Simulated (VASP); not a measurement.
The input files of a VASP run:

**POSCAR**
```
Sn
6.6524450
  0.0000000000   0.4999999660   0.4999999660
  0.4999999660   0.0000000000   0.4999999660
  0.4999999660   0.4999999660   0.0000000000
Sn
2
direct
  0.0000000000   0.0000000000   0.0000000000
  0.2575160341   0.2424839659   0.2424839659
```

INCAR:
```
# general
SYSTEM   =  Sn
PREC     =  Accurate
ENCUT    =  480
LREAL    =  .False.
LASPH    =  .True.   # aspherical one-centre terms

# electronic loop
EDIFF    =  1E-7
NELM     =  100   # most electronic steps
ALGO     =  Normal   # blocked Davidson
LMAXMIX  =  4   # l cut-off of mixed one-centre charges

# smearing
ISMEAR   =  1
SIGMA    =  0.1

# functional
GGA      =  PE   # PBE

# ions
ISIF     =  2   # forces and stress, cell fixed

# output
LWAVE    =  .False.
LCHARG   =  .False.
```

File KPOINTS:
```
Automatic mesh
0
Gamma
10 10 10
0 0 0
```

POTCAR, in this order: Sn_d (PBE.64 set). Program: vasp_std.

### Question
Translate this PBE calculation to the unnamed code.

### Answer
One equivalent input (not run):
Unnamed-code input:
```yaml
crystal:
  lattice:
    - [0.0000000, 3.3262223, 3.3262223]
    - [3.3262223, 0.0000000, 3.3262223]
    - [3.3262223, 3.3262223, 0.0000000]
  atoms:
    - { symbol: Sn, position: [0.0000000, 0.0000000, 0.0000000] }
    - { symbol: Sn, position: [0.2575160, 0.2424840, 0.2424840] }
kpoints:
  mp_grid: { grid: [10, 10, 10] }
hamiltonian:
  xc: pbe
  pseudopotentials: { kind: paw }
scf:
  occupations: { method: methfessel_paxton, width: 0.1 }
  max_iter: 100
output: { forces: true, stress: true, eigenvalues: true }
```
What does not carry over: each code has its own PAW files, so the cut-off isn't converted (ENCUT is set for VASP's; basis.ecutwfc is left out, and the unnamed code then takes the one that its files recommend); the unnamed code stops its SCF on the density residual and VASP on the energy change (EDIFF).

The compound is Sn in the diamond structure, grey tin, stable below 13 °C. This cell was strained or had an atom moved on purpose.
